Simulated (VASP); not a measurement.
All values below come from HSE06 screened hybrid, VASP's PBE PAW potentials (set 64) (plane waves; VASP).

The input files of a VASP run:

File POSCAR:
```
AsGe63
1
   11.5673955220     0.0000000000     0.0000000000
    0.0000000000    11.5673955220     0.0000000000
    0.0000000000     0.0000000000    11.5673955220
Ge As
63 1
Direct
  0.5007242213   0.9996748776   0.9998160211
  0.6247577015   0.1266538556   0.1268209405
  0.7510716563   0.2488133705   0.9999471379
  0.8736234626   0.3757185406   0.1264843207
  0.7510925284   0.9993238580   0.2493115114
  0.8736334667   0.1265627211   0.3753281754
  0.0007619080   0.9989839436   0.9992074188
  0.1242305626   0.1258528645   0.1256726254
  0.2507469499   0.2488797904   0.9987898069
  0.3740294481   0.3757026409   0.1254188326
  0.5008412516   0.4987859913   0.9993422697
  0.6244021912   0.6262040053   0.1249907236
  0.7510945176   0.7492971716   0.9984505225
  0.8741728244   0.8757604440   0.1256944570
  0.2507144869   0.9986360379   0.2490758487
  0.3739875017   0.1256042289   0.3756804773
  0.5003302502   0.2490049147   0.2492707918
  0.6264145883   0.3742080420   0.3740142300
  0.7511625386   0.5000220168   0.2489980893
  0.8747847112   0.6262219183   0.3756333679
  0.5009009970   0.9990256479   0.4990958724
  0.6242765958   0.1253536367   0.6259761941
  0.7512772068   0.2486963272   0.5000804040
  0.8748773885   0.3756092432   0.6260536448
  0.7509613128   0.9983556536   0.7494525165
  0.8741515085   0.1258200514   0.8756378686
  0.0007056977   0.4996641936   0.9999066227
  0.1250899059   0.6260005876   0.1269232988
  0.2505375617   0.7495446561   0.0000424962
  0.3743385098   0.8755225167   0.1265616607
  0.0005246979   0.2489656797   0.2491271610
  0.1237524901   0.3758359661   0.3757137032
  0.2506610476   0.4982642067   0.2491542650
  0.3719153076   0.6285042972   0.3732030714
  0.5016890840   0.7494657857   0.2488172937
  0.6242597126   0.8763813575   0.3757242752
  0.0006770942   0.9995362232   0.4996387742
  0.1249548845   0.1265986912   0.6258893368
  0.2505101028   0.2488421142   0.4988408198
  0.3714836623   0.3736123605   0.6287101599
  0.6269731312   0.6283695455   0.6288938898
  0.7510077417   0.7492245652   0.4986913768
  0.8733637685   0.8753389349   0.6255368164
  0.2506399718   0.9993694432   0.7495469372
  0.3741041035   0.1265419608   0.8752155173
  0.5014421456   0.2485601240   0.7497843568
  0.6242324012   0.3755700252   0.8765045212
  0.7512893173   0.4979353320   0.7499294924
  0.8734888814   0.6258202830   0.8750310040
  0.0015163457   0.7494582501   0.2491510533
  0.1245760634   0.8757501596   0.3759660016
  0.0008210772   0.4988288991   0.4991298674
  0.1234409617   0.6261259439   0.6257580849
  0.2505108620   0.7494610276   0.5000618968
  0.3740590736   0.8764951252   0.6258089522
  0.0015771830   0.2488153301   0.7496030116
  0.1244244313   0.3761131122   0.8757436118
  0.2500861214   0.5002150544   0.7500253541
  0.3739357997   0.6261402584   0.8766540816
  0.4997527052   0.7495201596   0.7498371743
  0.6238561532   0.8756940380   0.8754920273
  0.0001730200   0.7493418593   0.7493412900
  0.1240614829   0.8758403242   0.8757245487
  0.5003927225   0.4998618147   0.5003471255
```

KPOINTS:
```
Automatic
0
Gamma
  1 1 1
0 0 0
```

**INCAR**
```
AEXX = 0.25
ALGO = Normal
EDIFF = 1E-5
ENCUT = 400
GGA = PE
HFSCREEN = 0.2
ISIF = 0
ISMEAR = 0
ISPIN = 2
ISYM = 0
LASPH = .TRUE.
LCHARG = .FALSE.
LHFCALC = .TRUE.
LMAXMIX = 4
LORBIT = 10
LREAL = Auto
LWAVE = .FALSE.
MAGMOM = 64*0.0156
NELM = 50
NELMIN = 4
NUPDOWN = 1
PREC = Normal
PRECFOCK = Fast
SIGMA = 0.05
SYSTEM = AsGe63
```

POTCAR, in this order: Ge As (PBE.64 set). Program: vasp_gam. Read from the step before: WAVECAR.

The run wrote:

File OSZICAR:
```
       N       E                     dE             d eps       ncg     rms          rms(c)
DAV:   1    -0.333301095506E+03   -0.33330E+03   -0.22622E+01   644   0.116E+01    0.708E+00
DAV:   2    -0.333940670920E+03   -0.63958E+00   -0.67028E-01   685   0.118E+00    0.475E+00
DAV:   3    -0.333921276298E+03    0.19395E-01   -0.91451E-02   727   0.528E-01    0.282E+00
DAV:   4    -0.333902758915E+03    0.18517E-01   -0.31739E-02   727   0.312E-01    0.160E+00
DAV:   5    -0.333894355104E+03    0.84038E-02   -0.55242E-03   728   0.138E-01    0.917E-01
DAV:   6    -0.333891348232E+03    0.30069E-02   -0.15707E-03   719   0.789E-02    0.523E-01
DAV:   7    -0.333890400501E+03    0.94773E-03   -0.68639E-04   711   0.512E-02    0.295E-01
DAV:   8    -0.333890142617E+03    0.25788E-03   -0.23974E-04   702   0.296E-02    0.165E-01
DAV:   9    -0.333890086073E+03    0.56545E-04   -0.68436E-05   694   0.163E-02    0.938E-02
DAV:  10    -0.333890083535E+03    0.25378E-05   -0.22576E-05   486   0.101E-02
   1 F= -.33389008E+03 E0= -.33388994E+03  d E =-.288521E-03  mag=     1.0000
```

**OUTCAR**
```
------------------------ aborting loop because EDIFF is reached ----------------------------------------
  volume of cell :     1547.77
      direct lattice vectors                 reciprocal lattice vectors
    11.567395522  0.000000000  0.000000000     0.086449884  0.000000000  0.000000000
     0.000000000 11.567395522  0.000000000     0.000000000  0.086449884  0.000000000
     0.000000000  0.000000000 11.567395522     0.000000000  0.000000000  0.086449884
 POSITION                                       TOTAL-FORCE (eV/Angst)
 -----------------------------------------------------------------------------------
      5.79208     11.56363     11.56527        -0.147811      0.080701      0.232255
      7.22682      1.46506      1.46699         0.139157     -0.192568     -0.350738
      8.68794      2.87812     11.56678        -0.170846      0.110950      0.290359
     10.10555      4.34608      1.46309         0.270246     -0.073224     -0.346747
      8.68818     11.55957      2.88388        -0.165238      0.140090      0.239782
     10.10566      1.46400      4.34157         0.270039     -0.189488     -0.201401
      0.00881     11.55564     11.55823        -0.188799      0.127942      0.258831
      1.43702      1.45579      1.45370         0.190870     -0.107353     -0.241110
      2.90049      2.87889     11.55340        -0.195285      0.133623      0.211552
      4.32655      4.34590      1.45077         0.178720     -0.144715     -0.239745
      5.79343      5.76965     11.55979        -0.196009      0.138720      0.265981
      7.22271      7.24355      1.44582         0.205917     -0.107707     -0.228761
      8.68821      8.66742     11.54947        -0.210093      0.121101      0.217164
     10.11190     10.13027      1.45396         0.177793     -0.123007     -0.242892
      2.90011     11.55162      2.88116        -0.197240      0.076870      0.286228
      4.32606      1.45291      4.34564         0.171279     -0.094787     -0.274230
      5.78752      2.88034      2.88341        -0.201255      0.118841      0.263205
      7.24599      4.32861      4.32637         0.068864     -0.017147     -0.137547
      8.68899      5.78395      2.88026        -0.186680      0.128394      0.257598
     10.11898      7.24376      4.34510         0.156702     -0.098680     -0.275325
      5.79412     11.55612      5.77324        -0.202335      0.135815      0.279146
      7.22125      1.45002      7.24091         0.212122     -0.096307     -0.245501
      8.69032      2.87677      5.78463        -0.197870      0.126332      0.264034
     10.12005      4.34482      7.24181         0.167032     -0.147050     -0.245390
      8.68667     11.54837      8.66921        -0.216037      0.079891      0.257084
     10.11166      1.45541     10.12885         0.173081     -0.107035     -0.251469
      0.00816      5.77981     11.56632        -0.161847      0.083682      0.227209
      1.44696      7.24120      1.46817         0.076961     -0.117000     -0.365372
      2.89807      8.67028      0.00049        -0.157036      0.088765      0.300995
      4.33012     10.12752      1.46399         0.185982     -0.017972     -0.355424
      0.00607      2.87988      2.88175        -0.218645      0.099755      0.243074
      1.43149      4.34744      4.34603         0.207366     -0.155274     -0.262421
      2.89950      5.76362      2.88207        -0.178524      0.112004      0.246027
      4.30209      7.27016      4.31699         0.257546     -0.216656     -0.153651
      5.80324      8.66937      2.87817        -0.155137      0.119546      0.235509
      7.22106     10.13745      4.34615         0.204175     -0.156188     -0.264135
      0.00783     11.56203      5.77952        -0.164898      0.082143      0.202019
      1.44540      1.46442      7.23991         0.079930     -0.199163     -0.237601
      2.89775      2.87846      5.77029        -0.167146      0.118294      0.201783
      4.29710      4.32172      7.27254         0.252128     -0.051135     -0.300008
      7.25245      7.26860      7.27466         0.091070     -0.203448     -0.315959
      8.68720      8.66658      5.76856        -0.162328      0.122374      0.206318
     10.10254     10.12539      7.23583         0.278125     -0.012803     -0.243053
      2.89925     11.56010      8.67031        -0.158659      0.154678      0.236931
      4.32741      1.46376     10.12396         0.181222     -0.209148     -0.149303
      5.80038      2.87519      8.67305        -0.157077      0.130721      0.229541
      7.22074      4.34437     10.13887         0.207500     -0.152115     -0.271944
      8.69046      5.75981      8.67473        -0.183283      0.115554      0.241372
     10.10399      7.23911     10.12183         0.291300     -0.115409     -0.142798
      0.01754      8.66928      2.88203        -0.146505      0.124180      0.284214
      1.44102     10.13015      4.34895         0.098579     -0.019912     -0.227929
      0.00950      5.77015      5.77363        -0.199608      0.138161      0.276750
      1.42789      7.24265      7.23839         0.210883     -0.095671     -0.233245
      2.89776      8.66931      5.78441        -0.207296      0.133472      0.267298
      4.32689     10.13877      7.23898         0.169944     -0.143475     -0.241120
      0.01824      2.87815      8.67095        -0.144463      0.139316      0.263896
      1.43927      4.35065     10.13007         0.085867     -0.096762     -0.162119
      2.89285      5.78619      8.67584        -0.187445      0.115975      0.255608
      4.32546      7.24281     10.14060         0.155246     -0.088264     -0.277889
      5.78084      8.67000      8.67366        -0.188421      0.123837      0.271304
      7.21639     10.12950     10.12716         0.167094     -0.016648     -0.164178
      0.00200      8.66793      8.66793        -0.231605      0.090004      0.232142
      1.43507     10.13119     10.12985         0.186370     -0.125342     -0.248219
      5.78824      5.78210      5.78771        -0.123690      0.079724      0.152015
 -----------------------------------------------------------------------------------
    total drift:                                0.139639     -0.169997     -0.043691
  FREE ENERGIE OF THE ION-ELECTRON SYSTEM (eV)
  ---------------------------------------------------
  free  energy   TOTEN  =      -333.8900835347 eV

  energy  without entropy=     -333.8897950139  energy(sigma->0) =     -333.88993927

  exchange ACFDT corr.  =         0.00000000  see jH, gK, PRB 81, 115126

 total charge

# of ion       s       p       d       tot
------------------------------------------
    1        1.158   1.230   0.055   2.444
    2        1.144   1.246   0.058   2.448
    3        1.131   1.253   0.058   2.442
    4        1.144   1.245   0.058   2.447
    5        1.132   1.253   0.058   2.443
    6        1.144   1.245   0.058   2.447
    7        1.122   1.256   0.058   2.436
    8        1.128   1.252   0.057   2.438
    9        1.133   1.252   0.058   2.443
   10        1.124   1.257   0.058   2.439
   11        1.120   1.259   0.058   2.437
   12        1.124   1.256   0.058   2.438
   13        1.133   1.252   0.058   2.443
   14        1.128   1.252   0.058   2.438
   15        1.133   1.252   0.058   2.443
   16        1.124   1.256   0.058   2.438
   17        1.135   1.252   0.058   2.446
   18        1.157   1.199   0.060   2.416
   19        1.136   1.252   0.058   2.446
   20        1.124   1.257   0.058   2.439
   21        1.120   1.259   0.058   2.437
   22        1.124   1.256   0.058   2.438
   23        1.135   1.252   0.058   2.446
   24        1.124   1.256   0.058   2.439
...
```
(Selected blocks of OUTCAR.)

OUTCAR:
```
 val. band max:        2.9349997518   @ k =   0.0000   0.0000   0.0000

 cond. band min:       3.1490944664   @ k =   0.0000   0.0000   0.0000


 Fermi energy:         3.1348098564

 spin component 1

 k-point     1 :       0.0000    0.0000    0.0000
  band No.  band energies     occupation
      1     -10.8645      1.00000
      2     -10.2631      1.00000
      3      -9.6087      1.00000
      4      -9.6057      1.00000
      5      -9.6025      1.00000
      6      -9.5702      1.00000
      7      -9.5682      1.00000
      8      -9.2183      1.00000
      9      -8.7423      1.00000
     10      -8.7391      1.00000
     11      -8.7174      1.00000
     12      -8.7079      1.00000
     13      -8.6977      1.00000
     14      -8.6951      1.00000
     15      -8.6763      1.00000
     16      -8.6694      1.00000
     17      -8.6657      1.00000
     18      -8.6331      1.00000
     19      -8.6288      1.00000
     20      -8.5181      1.00000
     21      -8.5147      1.00000
     22      -8.4946      1.00000
     23      -8.4164      1.00000
     24      -7.2312      1.00000
     25      -6.6760      1.00000
     26      -6.6753      1.00000
     27      -6.6215      1.00000
     28      -6.5811      1.00000
     29      -6.5801      1.00000
     30      -6.5545      1.00000
     31      -6.5475      1.00000
     32      -6.5423      1.00000
     33      -6.5404      1.00000
     34      -6.5189      1.00000
     35      -6.5170      1.00000
     36      -6.4239      1.00000
     37      -6.4206      1.00000
     38      -6.4180      1.00000
     39      -6.4153      1.00000
     40      -6.3900      1.00000
     41      -6.3885      1.00000
     42      -5.3201      1.00000
     43      -5.1339      1.00000
     44      -5.0472      1.00000
     45      -5.0403      1.00000
     46      -4.4105      1.00000
     47      -4.1534      1.00000
     48      -4.1349      1.00000
     49      -4.1340      1.00000
...
```

The supercell is sampled at Γ alone, which is coarse: total energies, pressure and levels can be off, energies of defects by several tenths of an eV.

The cell is a supercell with a defect, built from Ge (diamond): As_Ge. The cell's shape and the atoms' positions come from a PBE relaxation and were not relaxed again with HSE06. In them the two sublattices of Ge are shifted slightly against each other throughout the cell, which bulk Ge doesn't do. The large forces, alternating in sign even far from the As atom, mostly push the sublattices back, so they are no measure of the relaxation around As.
